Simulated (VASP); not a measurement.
Sr (fcc) is relaxed at rising pressure, each step from the one before. Symmetry mostly holds the structure type, and other phases were not tried. The mesh follows the cell, except at 5 GPa, where a coarser mesh and Gaussian smearing of 0.05 eV were used. Such changes leave a small step in the series.

Input:

```cif
data_Sr
_chemical_formula_sum 'Sr1'
_space_group_name_H-M_alt 'P 1'
_space_group_IT_number 1
_cell_length_a 4.17862
_cell_length_b 4.17862
_cell_length_c 4.17862
_cell_angle_alpha 60.000
_cell_angle_beta 60.000
_cell_angle_gamma 60.000
loop_
_space_group_symop_operation_xyz
  'x, y, z'
loop_
_atom_site_label
_atom_site_type_symbol
_atom_site_fract_x
_atom_site_fract_y
_atom_site_fract_z
_atom_site_occupancy
Sr1 Sr 0.00000 0.00000 0.00000 1
```

Calculation: PBEsol GGA, VASP's PBE PAW potentials (set 64) (plane waves; VASP 6.6.1). Run with 500 eV cut-off, 11×11×11 Γ-centred mesh, first-order Methfessel-Paxton smearing of 0.10 eV, potentials Sr_sv.

```tsv
P (GPa)	V (Å³/atom)	H − H(0) (eV/atom)	space group	k-mesh
0	51.59	0.000	Fm-3m	11×11×11
5	40.19	1.398	Fm-3m	8×8×8
10	34.08	2.554	Fm-3m	12×12×12
20	27.27	4.446	Fm-3m	13×13×13
30	23.33	6.019	Fm-3m	14×14×14
45	19.76	8.028	Fm-3m	15×15×15
```

Pressures at which the relaxation failed are left out.
